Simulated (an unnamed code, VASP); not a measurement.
# InCl3 (InCl3 bilayer, AB) in two plane-wave programs, part 2 of 2

Aim: how closely do two programs agree when they are given the same cell, functional and k mesh? Of the first pair: The structure shown is the start of the unnamed-code relaxation below; VASP solves that cell, so the two are compared at the walk's first step.

VASP 6.6.1 and the unnamed code.

So far: Starting point; the unnamed code: relaxation, PBE with D3(BJ).

## Step 3: VASP: single point, PBE with D3(BJ), start cell, pair 1

Level of this step: PBE with D3(BJ); plane waves and PAW (Cl, In_d) (VASP).

The same cell, functional, mesh and smearing now go to VASP, with its own data sets.

Lines of VASP's logs that name or quote its potential files are left out.

The input, INCAR:

```
SYSTEM = InCl3
PREC = Accurate
ENCUT = 400
EDIFF = 1E-06
NELM = 120
ISMEAR = -1
SIGMA = 0.05
LREAL = .FALSE.
ALGO = Normal
GGA = PE
IVDW = 12
NBANDS = 84
LORBIT = 11
LWAVE = .FALSE.
LCHARG = .FALSE.
ISIF = 2
LDIPOL = .TRUE.
IDIPOL = 3
DIPOL = 0.5 0.5 0.5
LVHAR = .TRUE.
LASPH = .TRUE.
GGA_COMPAT = .FALSE.
EFERMI = MIDGAP
NELMDL = -8
KPAR = 4
```

The input, POSCAR:

```
InCl3
1.0
    6.0515000000      0.0000000000      0.0000000000
   -3.0257500000      5.2407530000      0.0000000000
    0.0000000000      0.0000000000     48.2189680000
Cl In
12 4
Direct
    0.6399999440      0.9999999206      0.4106267890
    0.9999999841      0.6399999282      0.4106267890
    0.3599999765      0.3599999606      0.4106267890
    0.3599999764      0.9999999205      0.4678549736
    0.9999999841      0.3599999606      0.4678549736
    0.6399999440      0.6399999282      0.4678549736
    0.3066666266      0.3333332857      0.5321450264
    0.6666666189      0.9733332456      0.5321450264
    0.0266666590      0.6933332780      0.5321450264
    0.0266666590      0.3333332857      0.5893732110
    0.6666666190      0.6933332781      0.5893732110
    0.3066666266      0.9733332456      0.5893732110
    0.3333333015      0.6666666031      0.4392408813
    0.6666666348      0.3333332698      0.4392408813
    0.9999999682      0.9999999364      0.5607591187
    0.3333333015      0.6666666031      0.5607591187
```

The input, KPOINTS:

```
Automatic mesh
0
Gamma
6 6 1
0 0 0
```

Potentials, in the order of the species: Cl and In_d (PBE family, release 64).

On the command line:

```console
> mpirun -np 4 vasp_std
```

Numbers of over 12 decimals in the logs are rounded to 6 here.

Log:

```text
[banner, memory and clock lines left out]
running    4 mpi-ranks, on    1 nodes
 distrk:  each k-point on    1 cores,    4 groups
 distr:  one band on    1 cores,    1 groups

 POSCAR found type information on POSCAR ClIn
 POSCAR found :  2 types and      16 ions
 LDA part: xc-table for (Slater+PW92), standard interpolation
 POSCAR, INCAR and KPOINTS ok, starting setup
 FFT: planning ... GRIDC
 FFT: planning ... GRID_SOFT
 FFT: planning ... GRID
 WAVECAR not read
 entering main loop
       N       E                     dE             d eps       ncg     rms          rms(c)
DAV:   1     0.128932830417E+04    0.12893E+04   -0.45417E+04  1608   0.102E+03
DAV:   2     0.204553342655E+03   -0.10848E+04   -0.10569E+04  1812   0.270E+02
DAV:   3    -0.364980904657E+02   -0.24105E+03   -0.24014E+03  1696   0.154E+02
DAV:   4    -0.481719729773E+02   -0.11674E+02   -0.11644E+02  1760   0.415E+01
DAV:   5    -0.484887249103E+02   -0.31675E+00   -0.31639E+00  1880   0.735E+00
DAV:   6    -0.484994699247E+02   -0.10745E-01   -0.10742E-01  1960   0.126E+00
DAV:   7    -0.484998203704E+02   -0.35045E-03   -0.35041E-03  1944   0.208E-01
DAV:   8    -0.484998290432E+02   -0.86728E-05   -0.86718E-05  2056   0.342E-02    0.232E+01
DAV:   9    -0.463113662669E+02    0.21885E+01   -0.39430E+00  1984   0.204E+01    0.155E+01
DAV:  10    -0.462074097483E+02    0.10396E+00   -0.35322E+00  2088   0.139E+01    0.302E+00
DAV:  11    -0.461105359837E+02    0.96874E-01   -0.97449E-01  1984   0.967E+00    0.179E+00
DAV:  12    -0.461150612485E+02   -0.45253E-02   -0.71139E-02  1640   0.110E+00    0.551E-01
DAV:  13    -0.461154883745E+02   -0.42713E-03   -0.53637E-03  2072   0.710E-01    0.303E-01
DAV:  14    -0.461156409232E+02   -0.15255E-03   -0.13426E-03  2040   0.245E-01    0.166E-01
[...]
DAV:  21    -0.461163470838E+02   -0.10219E-04   -0.55525E-07  1120   0.464E-03    0.702E-03
DAV:  22    -0.461163583946E+02   -0.11311E-04   -0.24345E-07   996   0.267E-03    0.543E-03
DAV:  23    -0.461163948171E+02   -0.36423E-04   -0.85073E-07  1028   0.775E-03    0.703E-03
DAV:  24    -0.461164069263E+02   -0.12109E-04   -0.66877E-07  1072   0.382E-03    0.173E-03
DAV:  25    -0.461164093463E+02   -0.24200E-05   -0.31574E-07  1008   0.311E-03    0.333E-03
DAV:  26    -0.461164130749E+02   -0.37286E-05   -0.12753E-07   992   0.238E-03    0.122E-03
DAV:  27    -0.461164205084E+02   -0.74335E-05   -0.18030E-07  1024   0.150E-03    0.124E-03
DAV:  28    -0.461164214831E+02   -0.97472E-06   -0.34432E-08  1024   0.143E-03
   1 F= -.49348894E+02 E0= -.49348894E+02  d E =0.000000E+00
```

Parts of OUTCAR (step 3):

```text
ion  position               nearest neighbor table
   1  0.640  1.000  0.411-  13 2.38  14 2.38
   2  1.000  0.640  0.411-  13 2.38  14 2.38
   3  0.360  0.360  0.411-  13 2.38  14 2.38
   4  0.360  1.000  0.468-  13 2.38  14 2.38
   5  1.000  0.360  0.468-  13 2.38  14 2.38
   6  0.640  0.640  0.468-  13 2.38  14 2.38
   7  0.307  0.333  0.532-  16 2.38  15 2.38
   8  0.667  0.973  0.532-  16 2.38  15 2.38
   9  0.027  0.693  0.532-  16 2.38  15 2.38
  10  0.027  0.333  0.589-  16 2.38  15 2.38
  11  0.667  0.693  0.589-  16 2.38  15 2.38
  12  0.307  0.973  0.589-  16 2.38  15 2.38
  13  0.333  0.667  0.439-   6 2.38   2 2.38   5 2.38   3 2.38   4 2.38   1 2.38  14 3.49  14 3.49
                            14 3.49
  14  0.667  0.333  0.439-   3 2.38   5 2.38   6 2.38   2 2.38   1 2.38   4 2.38  13 3.49  13 3.49
                            13 3.49
  15  1.000  1.000  0.561-  12 2.38   8 2.38  11 2.38   9 2.38   7 2.38  10 2.38  16 3.49  16 3.49
                            16 3.49
  16  0.333  0.667  0.561-   9 2.38  11 2.38   8 2.38  12 2.38   7 2.38  10 2.38  15 3.49  15 3.49
                            15 3.49

  LATTYP: Found a hexagonal cell.
 ALAT       =     6.0515000000
 C/A-ratio  =     7.9681017929

 Subroutine GETGRP returns: Found  6 space group operations
 (whereof  3 operations were pure point group operations)

The static configuration has the point symmetry C_3 .
 The point group associated with its full space group is S_6 .

 Found      8 irreducible k-points:

   k-points           NKPTS =      8   k-points in BZ     NKDIM =      8   number of bands    NBANDS=     84

   dimension x,y,z NGX =    40 NGY =   40 NGZ =  320
   dimension x,y,z NGXF=    80 NGYF=   80 NGZF=  640

   ENCUT  =  400.0 eV  29.40 Ry    5.42 a.u.   9.87  9.87 78.63*2*pi/ulx,y,z

   NELECT =     136.0000    total number of electrons

 k-points in reciprocal lattice and weights: Automatic mesh
   0.00000000  0.00000000  0.00000000       0.028
   0.16666667  0.00000000  0.00000000       0.167
   0.33333333  0.00000000  0.00000000       0.167
   0.50000000  0.00000000  0.00000000       0.083
   0.16666667  0.16666667  0.00000000       0.167
   0.33333333  0.16666667  0.00000000       0.167
  -0.33333333  0.50000000  0.00000000       0.167
   0.33333333  0.33333333  0.00000000       0.056

 dipolmoment           0.000000      0.000000      0.000003 electrons x Angstroem

 average (electrostatic) potential at core
       1 -99.1841       2 -99.1841       3 -99.1841       4 -99.1880       5 -99.1880
       6 -99.1880       7 -99.1880       8 -99.1880       9 -99.1880      10 -99.1840
      11 -99.1841      12 -99.1840      13-104.6852      14-104.6811      15-104.6811
      16-104.6852

 E-fermi :  -3.0092

 k-point     1 :       0.0000    0.0000    0.0000
  band No.  band energies     occupation
    ...
     64      -5.7756      2.00000
     65      -5.5824      2.00000
     66      -5.5824      2.00000
     67      -5.5458      2.00000
     68      -5.5458      2.00000
     69      -0.4726      0.00000
     70      -0.2964      0.00000
     71      -0.0995      0.00000
     72      -0.0130      0.00000
     73       1.6498      0.00000
    ...

 k-point     2 :       0.1667    0.0000    0.0000
  band No.  band energies     occupation
    ...
     64      -5.8729      2.00000
     65      -5.6710      2.00000
     66      -5.6591      2.00000
     67      -5.5916      2.00000
     68      -5.5737      2.00000
     69      -0.2618      0.00000
     70      -0.2101      0.00000
     71      -0.0846      0.00000
     72       0.1102      0.00000
     73       1.9448      0.00000
    ...

 k-point     3 :       0.3333    0.0000    0.0000
  band No.  band energies     occupation
    ...
     64      -5.8229      2.00000
     65      -5.7932      2.00000
     66      -5.7556      2.00000
     67      -5.7218      2.00000
     68      -5.7065      2.00000
     69      -0.2172      0.00000
     70      -0.1687      0.00000
     71       0.1627      0.00000
     72       0.2415      0.00000
     73       2.1987      0.00000
    ...

 Edisp (eV)   -3.23247

  Total      35.97889    35.97889    32.18845     0.00000     0.00000     0.00000
  in kB      37.69499    37.69500    33.72376     0.00000     0.00000     0.00000
  external pressure =       36.37 kB  Pullay stress =        0.00 kB

  energy-cutoff  :      400.00
  volume of cell :     1529.24
      direct lattice vectors                 reciprocal lattice vectors
     6.051500000  0.000000000  0.000000000     0.165248286  0.095406137  0.000000000
    -3.025750000  5.240753000  0.000000000     0.000000000  0.190812274  0.000000000
     0.000000000  0.000000000 48.218968000     0.000000000  0.000000000  0.020738727

 POSITION                                       TOTAL-FORCE (eV/Angst)
 -----------------------------------------------------------------------------------
      0.84721      5.24075     19.80000         1.305402     -0.001797     -1.957782
      4.11502      3.35408     19.80000        -0.651145      1.131410     -1.957782
      1.08927      1.88667     19.80000        -0.654258     -1.129613     -1.957782
     -0.84721      5.24075     22.55948        -1.309104      0.015096      1.916005
      4.96223      1.88667     22.55948         0.641478     -1.141265      1.916005
      1.93648      3.35408     22.55948         0.667625      1.126169      1.916005
      0.84721      1.74692     25.65948         1.309104     -0.015096     -1.916005
      1.08927      5.10100     25.65948        -0.641478      1.141265     -1.916005
     -1.93648      3.63359     25.65948        -0.667625     -1.126169     -1.916005
     -0.84721      1.74692     28.41897        -1.305402      0.001797      1.957782
      1.93648      3.63359     28.41897         0.651145     -1.131410      1.957782
     -1.08927      5.10100     28.41897         0.654258      1.129613      1.957782
     -0.00000      3.49384     21.17974         0.000000     -0.000000      0.026315
      3.02575      1.74692     21.17974        -0.000000     -0.000000      0.032325
      3.02575      5.24075     27.03923         0.000000     -0.000000     -0.032325
     -0.00000      3.49384     27.03923        -0.000000     -0.000000     -0.026315
 -----------------------------------------------------------------------------------
    total drift:                                0.000005      0.004088     -0.001410

  FREE ENERGIE OF THE ION-ELECTRON SYSTEM (eV)
  ---------------------------------------------------
  free  energy   TOTEN  =       -49.3488936990 eV

  energy  without entropy=      -49.3488936990  energy(sigma->0) =      -49.34889370

 vacuum level on the upper side and lower side of the slab         2.324         2.324

 total charge
# of ion       s       p       d       tot
------------------------------------------
    1        1.608   3.579   0.000   5.187
    2        1.608   3.579   0.000   5.187
    3        1.608   3.579   0.000   5.187
    4        1.609   3.580   0.000   5.188
    5        1.609   3.580   0.000   5.188
    6        1.609   3.580   0.000   5.188
    7        1.609   3.580   0.000   5.188
    8        1.609   3.580   0.000   5.188
    9        1.609   3.580   0.000   5.188
   10        1.608   3.579   0.000   5.187
   11        1.608   3.579   0.000   5.187
   12        1.608   3.579   0.000   5.187
   13        0.701   0.791  10.082  11.573
   14        0.701   0.791  10.082  11.574
   15        0.701   0.791  10.082  11.574
   16        0.701   0.791  10.082  11.573
--------------------------------------------------
tot         22.104  46.114  40.327 108.545

[... 3 further parts left out ...]
```

## Step 4: Differences

Known differences besides the potentials themselves: the unnamed code cuts the interaction across the vacuum, VASP repeats the sheet with a dipole correction (LDIPOL); the cutoff is 420 eV in the unnamed code and 400 eV in VASP. Total energies have different zeros and are not compared.

Forces on 10 of the 16 atoms, those with the largest forces and the largest differences (eV/Å; atoms numbered as in POSCAR):

```
atom         unnamed x, y, z            VASP x, y, z
 Cl1   1.306, -0.002, -1.959   1.305, -0.002, -1.958
 Cl2   -0.651, 1.132, -1.959   -0.651, 1.131, -1.958
 Cl3  -0.654, -1.130, -1.959  -0.654, -1.130, -1.958
 Cl8   -0.642, 1.141, -1.917   -0.641, 1.141, -1.916
Cl10    -1.306, 0.002, 1.959    -1.305, 0.002, 1.958
Cl11    0.651, -1.132, 1.959    0.651, -1.131, 1.958
Cl12     0.654, 1.130, 1.959     0.654, 1.130, 1.958
In13     0.000, 0.000, 0.028     0.000, 0.000, 0.026
In14     0.000, 0.000, 0.034     0.000, 0.000, 0.032
In16    0.000, 0.000, -0.028    0.000, 0.000, -0.026
```

The forces differ by 0.7 meV/Å r.m.s., which is 0.1 % of the r.m.s. force of 1.168 eV/Å (both taken over all components). Where the cell holds vacuum, a pressure given here is an average over it and none of the material.

## Step 5: unnamed code: relaxation, PBE with D3(BJ)

This run makes the geometry at which the two programs are then compared.

The structure compared here is the end of the unnamed-code relaxation.

This is the run of step 2 again, met here at its other cell.

## Step 6: VASP: single point, PBE with D3(BJ), relaxed cell, pair 2

The same cell, functional, mesh and smearing now go to VASP, with its own data sets.

INCAR is that of step 3.

The input, POSCAR:

```
InCl3
1.0
    6.4638752921      0.0000000000      0.0000000000
   -3.2319376460      5.5978802098      0.0000000000
    0.0000000000      0.0000000000     48.2189679999
Cl In
12 4
Direct
    0.6460720434      0.9997618838      0.4076071264
    0.0002381162      0.6463101597      0.4076071264
    0.3536898403      0.3539279565      0.4076071264
    0.3523127346      0.0004198410      0.4679587746
    0.9995801590      0.3518928936      0.4679587746
    0.6481071064      0.6476872654      0.4679587746
    0.3143539320      0.3329134924      0.5320412254
    0.6670865076      0.9814404398      0.5320412254
    0.0185595602      0.6856460680      0.5320412254
    0.0205946232      0.3335714495      0.5923928736
    0.6664285504      0.6870231737      0.5923928736
    0.3129768263      0.9794053768      0.5923928736
    0.3333333333      0.6666666667      0.4379163321
    0.6666666666      0.3333333334      0.4378295293
    1.0000000000      0.0000000000      0.5621704707
    0.3333333333      0.6666666667      0.5620836679
```

KPOINTS is that of step 3.

On the command line:

```console
> mpirun -np 4 vasp_std
```

Log:

```text
[... set-up lines as in an earlier step ...]
 entering main loop
       N       E                     dE             d eps       ncg     rms          rms(c)
DAV:   1     0.123637312997E+04    0.12364E+04   -0.43889E+04  1616   0.994E+02
DAV:   2     0.207629402842E+03   -0.10287E+04   -0.10031E+04  1820   0.261E+02
DAV:   3    -0.397986777445E+02   -0.24743E+03   -0.24621E+03  1720   0.148E+02
DAV:   4    -0.523711271446E+02   -0.12572E+02   -0.12534E+02  1752   0.420E+01
[...]
DAV:  23    -0.499053778704E+02   -0.10566E-04   -0.42926E-07   980   0.296E-03    0.430E-04
DAV:  24    -0.499053796569E+02   -0.17865E-05   -0.17112E-07   988   0.227E-03    0.337E-04
DAV:  25    -0.499053805143E+02   -0.85740E-06   -0.68927E-08   952   0.133E-03
   1 F= -.52635010E+02 E0= -.52635010E+02  d E =-.102579E-16
```

OUTCAR, selected parts (step 6):

```text
 Edisp (eV)   -2.72963

  Total      -0.25537    -0.25537    -0.21873     0.00000     0.00000     0.00000
  in kB      -0.23450    -0.23450    -0.20086     0.00000     0.00000     0.00000
  external pressure =       -0.22 kB  Pullay stress =        0.00 kB

 POSITION                                       TOTAL-FORCE (eV/Angst)
 -----------------------------------------------------------------------------------
      0.94496      5.59655     19.65439         0.001891      0.000101      0.000473
     -2.08729      3.61797     19.65439        -0.001033      0.001587      0.000473
      1.14233      1.98125     19.65439        -0.000858     -0.001688      0.000473
      2.27595      0.00235     22.56449        -0.001344     -0.000343     -0.000091
      5.32387      1.96985     22.56449         0.000969     -0.000993     -0.000091
      2.09600      3.62568     22.56449         0.000375      0.001335     -0.000091
      0.95599      1.86361     25.65448         0.001344      0.000343      0.000091
      1.14001      5.49399     25.65448        -0.000969      0.000993      0.000091
     -2.09600      3.83816     25.65448        -0.000375     -0.001335      0.000091
     -0.94496      1.86729     28.56457        -0.001891     -0.000101     -0.000473
      2.08729      3.84587     28.56457         0.001033     -0.001587     -0.000473
     -1.14233      5.48259     28.56457         0.000858      0.001688     -0.000473
     -0.00000      3.73192     21.11587        -0.000000      0.000000     -0.003199
      3.23194      1.86596     21.11169         0.000000      0.000000     -0.004287
      0.00000      0.00000     27.10728        -0.000000      0.000000      0.004287
     -0.00000      3.73192     27.10309         0.000000     -0.000000      0.003199
 -----------------------------------------------------------------------------------
    total drift:                                0.000004     -0.000001      0.000002

  FREE ENERGIE OF THE ION-ELECTRON SYSTEM (eV)
  ---------------------------------------------------
  free  energy   TOTEN  =       -52.6350104770 eV

  energy  without entropy=      -52.6350104770  energy(sigma->0) =      -52.63501048

[... 1 part as in an earlier step ...]

[... 2 further parts left out ...]
[key lines of the parts left out:]
E-fermi :  -4.2081
```

## Step 7: Differences

The two programs side by side:

```
              quantity  unnamed  VASP  difference
gap on the k mesh (eV)   3.691  3.706      -0.015
```

The largest component of a force difference here is 2 meV/Å. A gap on the mesh is an upper bound, since the band edges may lie between its points. Where the cell holds vacuum, a pressure given here is an average over it and none of the material.

## Step 8: Summary of results

```json
{
 "r.m.s. force difference (single point, PBE with D3(BJ), start cell, pair 1)": "0.060 % of the r.m.s. force",
 "difference in gap on the k mesh (single point, PBE with D3(BJ), relaxed cell, pair 2)": "-0.015 eV"
}
```

In words: The difference in gap on the k mesh is -0.015 eV (single point, PBE with D3(BJ), relaxed cell, pair 2), within the 0.08 eV picked in this series as the mark of a large difference. Such differences can come from data sets, numerical settings and the points named under the comparisons, not from the functional's error against experiment.

[Lines on the potential files, build, host, timing and source positions are cut from VASP's logs without a mark.]

[Logs are printed without paths, hosts, clocks, repeated set-up lines and the standing remarks that a program may print on its own settings, such as how far it seeks lower states.]

[Hosts, paths, dates, database ids (printed as entryN), source tags and the programs' standing remarks are cut or masked in the printed files.]

[VASP runs that did not converge can be left out without a line of their own.]
